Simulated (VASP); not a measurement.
Given:

```
CELL_PARAMETERS angstrom
      1.77858    -3.08058     0.00000
      1.77858     3.08058     0.00000
      0.00000     0.00000     5.58553
ATOMIC_POSITIONS crystal
  Er 0.33333 0.66667 0.25000
  Er 0.66667 0.33333 0.75000
```
Starting moments (μB, in the order of the record's atoms Er Er): 3.0 3.0.

Level of theory: PBE GGA, VASP's PBE PAW potentials (set 64) (plane waves; VASP). Numerical set-up: 300 eV cut-off, 7×7×4 Γ-centred mesh, Fermi-Dirac smearing of 0.10 eV, potentials Er.

At this cut-off the stress carries a Pulay error, which pulls relaxed volumes low. Energy and stress use the plane-wave basis of the starting cell.

The ions, cell shape and volume are relaxed. Predict the relaxed structure.

```
CELL_PARAMETERS angstrom
      1.78668    -3.09462     0.00000
      1.78668     3.09462     0.00000
      0.00000     0.00000     5.68795
ATOMIC_POSITIONS crystal
  Er 0.33333 0.66667 0.25000
  Er 0.66667 0.33333 0.75000
```
Space group P6_3/mmc (194), at a tolerance of 0.03 Å. The cell ends with 5.15 μB, on the sites 2.47 2.47 μB.

How do energy and volume change from the first to the last step?

The energy (σ→0) changes by +11.7 meV/atom and the volume by +2.8 %, in 8 ionic steps. This rise doesn't mean that the relaxation went uphill: forces and stress follow the free energy, which includes the smearing's entropy term, and not the σ→0 energy. That term is large here (0.43 eV per cell at the end), so the σ→0 energy change is no measure of the energy gained by relaxing.

The 4f electrons are in the valence here, without a Hubbard U or spin–orbit coupling. Plain PBE describes such an open, localised 4f shell poorly and tends to put it at the Fermi level, so the moments and the relaxed cell are this level's result and not a reliable picture of real erbium. The moments were started ferromagnetic.

The structure is a typed hcp Er crystal. This run relaxes it. Symmetry was kept, so distortions that lower it aren't found. The run is one of a series of settings (EDIFFG = -0.01, IBRION = 2, ISIF = 3, NSW = 50 against the base run), some of them coarse on purpose.
